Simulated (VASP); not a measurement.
Level of theory: PBEsol GGA, VASP's PBE PAW potentials (set 64) (plane waves; VASP).

Gaps are without spin-orbit coupling.

```yaml
volume_per_atom: 22.62 Å³/atom
band gap (over mesh and band path): 0.45 eV
smallest direct gap (over mesh and band path): 0.45 eV
hill_bulk_modulus: 69.7 GPa
hill_shear_modulus: 42.8 GPa
```

Q: Which relaxed crystal gives these values?
A) GaAs, P6_3mc (186)
B) AlN, F-43m (216)
C) CdTe, P3_121 (152)
D) CsCl, Pm-3m (221)

A: A, GaAs, P6_3mc (186)
